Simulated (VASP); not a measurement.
Computed with PBE GGA, VASP's PBE PAW potentials (set 64) (plane waves; VASP 6.6.1).

The input files of a VASP run:

File KPOINTS:
```
Automatic mesh
0
Gamma
6 6 6
0 0 0
```

INCAR:
```
! general
SYSTEM  = Br
PREC    = Accurate
ENCUT   = 180
LREAL   = .FALSE.
LASPH   = .TRUE.

! electronic loop
EDIFF   = 1E-6
NELM    = 100
ALGO    = Normal
LMAXMIX = 4

! smearing
ISMEAR  = 1
SIGMA   = 0.2

! functional
GGA     = PE

! ions
IBRION  = 2
NSW     = 50
ISIF    = 3
EDIFFG  = -0.01

! output
LWAVE   = .FALSE.
LCHARG  = .FALSE.
```

POSCAR:
```
Br
1.0
  2.2400000000  -3.3350000000   0.0000000000
  2.2400000000   3.3350000000   0.0000000000
  0.0000000000   0.0000000000   8.7200000000
Br
4
direct
  0.8642020000   0.8628450000   0.8909170000
  0.6400890000   0.6376310000   0.3847970000
  0.3631750000   0.3622570000   0.6116450000
  0.1325340000   0.1372670000   0.1126410000
```

POTCAR, in this order: Br (PBE.64 set). Program: vasp_std.

At this cut-off the stress carries a Pulay error, which pulls relaxed volumes low.  Energy and stress use the plane-wave basis of the starting cell.

Predict the energy per atom (σ→0), volume per atom.

```yaml
energy per atom (σ→0): -1.659 eV/atom
volume_per_atom: 28.45 Å³/atom
```

OSZICAR:
```
...
DAV:   4    -0.663263832202E+01    0.74625E-07   -0.58809E-06  4562   0.146E-02
  19 F= -.66326383E+01 E0= -.66366041E+01  d E =-.119890E-03
       N       E                     dE             d eps       ncg     rms          rms(c)
DAV:   1    -0.663295591487E+01   -0.31752E-03   -0.31724E-02  4074   0.102E+00    0.113E-01
DAV:   2    -0.663275958784E+01    0.19633E-03   -0.92193E-04  4460   0.187E-01    0.564E-02
DAV:   3    -0.663268225473E+01    0.77333E-04   -0.17785E-04  4546   0.726E-02    0.284E-02
DAV:   4    -0.663268208620E+01    0.16853E-06   -0.95019E-06  4966   0.186E-02
  20 F= -.66326821E+01 E0= -.66365768E+01  d E =-.163654E-03
```

The structure is a typed Br crystal. In the starting cell atoms are displaced from their ideal sites. This run relaxes it. The run is one of a series of settings (EDIFFG = -0.01, ENCUT = 180, IBRION = 2, ISIF = 3, ISMEAR = 1, NSW = 50, SIGMA = 0.2, KPOINTS 6×6×6 Γ-centred mesh against the base run), some of them coarse on purpose.
